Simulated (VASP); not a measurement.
Output of a VASP run:

### OUTCAR
```
 ion  position               nearest neighbor table
   1  0.333  0.667  0.174-   4 2.44   6 2.46   6 2.46   6 2.46
   2  0.667  0.333  0.674-   3 2.44   5 2.46   5 2.46   5 2.46
   3  0.667  0.333  0.826-   2 2.44   8 2.46   8 2.46   8 2.46
   4  0.333  0.667  0.326-   1 2.44   7 2.46   7 2.46   7 2.46
   5  0.333  0.667  0.600-   2 2.46   2 2.46   2 2.46
   6  0.667  0.333  0.100-   1 2.46   1 2.46   1 2.46
   7  0.667  0.333  0.400-   4 2.46   4 2.46   4 2.46
   8  0.333  0.667  0.900-   3 2.46   3 2.46   3 2.46
  LATTYP: Found a hexagonal cell.
 ALAT       =     3.7517358514
 C/A-ratio  =     4.2523600560
 Subroutine PRICEL returns:
 Original cell was already a primitive cell.
 Subroutine GETGRP returns: Found 24 space group operations
The static configuration has the point symmetry D_3d.
 The point group associated with its full space group is D_6h.
The dynamic configuration has the point symmetry D_3d.
 Subroutine INISYM returns: Found 24 space group operations
 Subroutine IBZKPT returns following result:
 Found     14 irreducible k-points:

 Following reciprocal coordinates:
            Coordinates               Weight
  0.000000  0.000000  0.000000      1.000000
  0.166667  0.000000  0.000000      6.000000
  0.333333  0.000000  0.000000      6.000000
  0.500000  0.000000  0.000000      3.000000
  0.166667  0.166667  0.000000      6.000000
  0.333333  0.166667  0.000000     12.000000
  0.333333  0.333333  0.000000      2.000000
  0.000000  0.000000  0.500000      1.000000
  0.166667  0.000000  0.500000      6.000000
  0.333333  0.000000  0.500000      6.000000
  0.500000  0.000000  0.500000      3.000000
  0.166667  0.166667  0.500000      6.000000
  0.333333  0.166667  0.500000     12.000000
  0.333333  0.333333  0.500000      2.000000
   k-points           NKPTS =     14   k-points in BZ     NKDIM =     14   number of bands    NBANDS=     45
   number of dos      NEDOS =    301   number of ions     NIONS =      8
   total plane-waves  NPLWV =  62208
   dimension x,y,z NGX =    24 NGY =   24 NGZ =  108
   dimension x,y,z NGXF=    48 NGYF=   48 NGZF=  216
   ions per type =               4   4
   PREC   = accura    normal or accurate (medium, high low for compatibility)
   ISTART =      0    job   : 0-new  1-cont  2-samecut
   ICHARG =      2    charge: 1-file 2-atom 10-const
   ISPIN  =      1    spin polarized calculation?
   LNONCOLLINEAR =      F non collinear calculations
   LSORBIT =      F    spin-orbit coupling
   INIWAV =      1    electr: 0-lowe 1-rand  2-diag
   ENCUT  =  400.0 eV  29.40 Ry    5.42 a.u.   6.12  6.12 26.02*2*pi/ulx,y,z
   NELM   =    100;   NELMIN=  2; NELMDL= -5     # of ELM steps
   EDIFF  = 0.1E-05   stopping-criterion for ELM
   LREAL  =      F    real-space projection
   NLSPLINE    = F    spline interpolate recip. space projectors
   LMAXMIX     =    4 max onsite mixed and CHGCAR
   VOSKOWN=      0    Vosko Wilk Nusair interpolation
   EDIFFG = -.2E-01   stopping-criterion for IOM
   NSW    =     60    number of steps for IOM
   NBLOCK =      1;   KBLOCK =     60    inner block; outer block
   IBRION =      2    ionic relax: 0-MD 1-quasi-New 2-CG
   NFREE  =      1    steps in history (QN), initial steepest desc. (CG)
   ISIF   =      3    stress and relaxation
   ISYM   =      2    0-nonsym 1-usesym 2-fastsym
   TEIN   =    0.0    initial temperature
   TEBEG  =    0.0;   TEEND  =   0.0 temperature during run
   SMASS  =  -3.00    Nose mass-parameter (am)
   PSTRESS=    0.0 pullay stress
   NELECT =      76.0000    total number of electrons
   EFERMI =   0.00;   METHOD = LEGACY
   ISMEAR =     0;   SIGMA  =   0.05  broadening in eV -4-tet -1-fermi 0-gaus
   IALGO  =     38    algorithm
   LDIAG  =      T    sub-space diagonalisation (order eigenvalues)
   IMIX   =      4    mixing-type and parameters
     AMIX     =   0.40;   BMIX     =  1.00
     AMIX_MAG =   1.60;   BMIX_MAG =  1.00
     AMIN     =   0.10
   GGA     = PS    functional components
   VOSKOWN =     0    Vosko Wilk Nusair interpolation
...
```

**OSZICAR**
```
...
DAV:   3    -0.332156877790E+02    0.50694E-04   -0.26958E-04  1795   0.991E-02    0.284E-02
DAV:   4    -0.332156727825E+02    0.14997E-04   -0.49934E-05  1734   0.452E-02    0.614E-03
DAV:   5    -0.332156737199E+02   -0.93745E-06   -0.15679E-05  1381   0.316E-02    0.294E-03
DAV:   6    -0.332156736492E+02    0.70686E-07   -0.67794E-07   725   0.773E-03
  10 F= -.33215674E+02 E0= -.33215674E+02  d E =-.245505E-03
       N       E                     dE             d eps       ncg     rms          rms(c)
DAV:   1    -0.332163651437E+02   -0.69142E-03   -0.34290E-01  1325   0.288E+00    0.327E-01
DAV:   2    -0.332167598134E+02   -0.39467E-03   -0.25072E-02  1385   0.118E+00    0.154E-01
DAV:   3    -0.332162920832E+02    0.46773E-03   -0.24211E-03  1801   0.296E-01    0.867E-02
DAV:   4    -0.332161514806E+02    0.14060E-03   -0.45903E-04  1703   0.135E-01    0.183E-02
DAV:   5    -0.332161601636E+02   -0.86830E-05   -0.14329E-04  1371   0.955E-02    0.898E-03
DAV:   6    -0.332161597333E+02    0.43023E-06   -0.78796E-06  1645   0.234E-02
  11 F= -.33216160E+02 E0= -.33216160E+02  d E =-.731589E-03
       N       E                     dE             d eps       ncg     rms          rms(c)
DAV:   1    -0.332168108525E+02   -0.65069E-03   -0.13731E+00  1325   0.579E+00    0.654E-01
DAV:   2    -0.332184567371E+02   -0.16459E-02   -0.10003E-01  1385   0.236E+00    0.307E-01
DAV:   3    -0.332165834650E+02    0.18733E-02   -0.95751E-03  1804   0.586E-01    0.175E-01
DAV:   4    -0.332160054412E+02    0.57802E-03   -0.18384E-03  1697   0.271E-01    0.362E-02
DAV:   5    -0.332160419318E+02   -0.36491E-04   -0.58612E-04  1376   0.194E-01    0.181E-02
DAV:   6    -0.332160403308E+02    0.16010E-05   -0.31975E-05  1672   0.462E-02    0.990E-03
DAV:   7    -0.332160398467E+02    0.48415E-06   -0.54604E-06  1310   0.140E-02
  12 F= -.33216040E+02 E0= -.33216040E+02  d E =-.611703E-03
       N       E                     dE             d eps       ncg     rms          rms(c)
DAV:   1    -0.332165929073E+02   -0.55258E-03   -0.55088E-01  1325   0.361E+00    0.414E-01
DAV:   2    -0.332172201878E+02   -0.62728E-03   -0.40584E-02  1361   0.150E+00    0.195E-01
DAV:   3    -0.332164945477E+02    0.72564E-03   -0.40907E-03  1786   0.388E-01    0.109E-01
DAV:   4    -0.332162686726E+02    0.22588E-03   -0.72660E-04  1690   0.184E-01    0.248E-02
DAV:   5    -0.332162823221E+02   -0.13650E-04   -0.24346E-04  1353   0.126E-01    0.111E-02
DAV:   6    -0.332162819158E+02    0.40632E-06   -0.14848E-05  1728   0.313E-02    0.606E-03
DAV:   7    -0.332162818322E+02    0.83612E-07   -0.28132E-06  1099   0.107E-02
  13 F= -.33216282E+02 E0= -.33216282E+02  d E =-.853688E-03
       N       E                     dE             d eps       ncg     rms          rms(c)
DAV:   1    -0.332195720525E+02   -0.32901E-02   -0.18644E-01  1558   0.356E+00    0.383E-01
DAV:   2    -0.332174397708E+02    0.21323E-02   -0.20629E-02  1665   0.158E+00    0.164E-01
DAV:   3    -0.332168082232E+02    0.63155E-03   -0.27124E-03  2041   0.375E-01    0.493E-02
DAV:   4    -0.332167358679E+02    0.72355E-04   -0.36556E-04  1534   0.115E-01    0.226E-02
DAV:   5    -0.332167262421E+02    0.96258E-05   -0.21475E-05  1638   0.395E-02    0.469E-03
DAV:   6    -0.332167263119E+02   -0.69807E-07   -0.13027E-05  1589   0.371E-02    0.272E-03
DAV:   7    -0.332167263297E+02   -0.17799E-07   -0.10109E-06   802   0.979E-03
  14 F= -.33216726E+02 E0= -.33216726E+02  d E =-.444498E-03
```

**OUTCAR**
```
------------------------ aborting loop because EDIFF is reached ----------------------------------------
  FORCE on cell =-STRESS in cart. coord.  units (eV):
  Direction    XX          YY          ZZ          XY          YZ          ZX
  --------------------------------------------------------------------------------------
  Total        0.1067943      0.1067943     -0.0089333      0.0000000     -0.0000000      0.0000000
  in kB        0.8726174      0.8726174     -0.0729942      0.0000001     -0.0000000      0.0000000
  external PRESSURE =       0.5574135 kB  Pullay stress =       0.0000000 kB
  volume of cell :      196.08
      direct lattice vectors                 reciprocal lattice vectors
     3.743327072  0.000000017 -0.000000000     0.267142031  0.154234483 -0.000000000
    -1.871663007  3.241816284  0.000000000    -0.000000001  0.308469052  0.000000000
     0.000000000 -0.000000000 16.158040824     0.000000000 -0.000000000  0.061888691
  FREE ENERGIE OF THE ION-ELECTRON SYSTEM (eV)
  ---------------------------------------------------
  free  energy   TOTEN  =       -33.2167263297 eV

  energy  without entropy=      -33.2167263297  energy(sigma->0) =      -33.21672633

 reached required accuracy - stopping structural energy minimisation
```
(Selected blocks of OUTCAR.)

POSCAR:
```
GaSe
1
    3.7517358514     0.0000000183    -0.0000000000
   -1.8758673941     3.2490984996     0.0000000000
    0.0000000000    -0.0000000000    15.9537316750
Ga Se
4 4
Direct
  0.3333330000   0.6666670000   0.1736592829
  0.6666670000   0.3333330000   0.6736592829
  0.6666670000   0.3333330000   0.8263407171
  0.3333330000   0.6666670000   0.3263407171
  0.3333330000   0.6666670000   0.6002467871
  0.6666670000   0.3333330000   0.1002467871
  0.6666670000   0.3333330000   0.3997532129
  0.3333330000   0.6666670000   0.8997532129
```

### Question
Reconstruct the remaining input files.

### Answer
This is not unique; one that fits is the input of the run itself, PBEsol GGA, plane waves, VASP's PBE PAW potentials (set 64).

**KPOINTS**
```
Automatic
0
gamma
 6 6 2
```

**INCAR**
```
! general
SYSTEM   =  GaSe
PREC     =  Accurate
ENCUT    =  400
LREAL    =  .False.
LASPH    =  .True.

! electronic loop
EDIFF    =  1E-6
NELM     =  100
ALGO     =  Normal
LMAXMIX  =  4

! smearing
ISMEAR   =  0
SIGMA    =  0.05

! functional
GGA      =  PS

! ions
IBRION   =  2
NSW      =  60
ISIF     =  3
EDIFFG   =  -0.02

! output
LWAVE    =  .False.
LCHARG   =  .False.
```

POTCAR, in this order: Ga_d Se (PBE.64 set). Program: vasp_std.

Without a dispersion term in the relaxation, distances and binding between the weakly bound layers, chains or molecules are unreliable, and so is what depends on them.

The structure was generated: GaSe was put into the beta-GaS type (P6_3/mmc), a phase also known from measurement. This run relaxes it. Symmetry was kept, so distortions that lower it aren't found. The start is the result of an earlier pass.
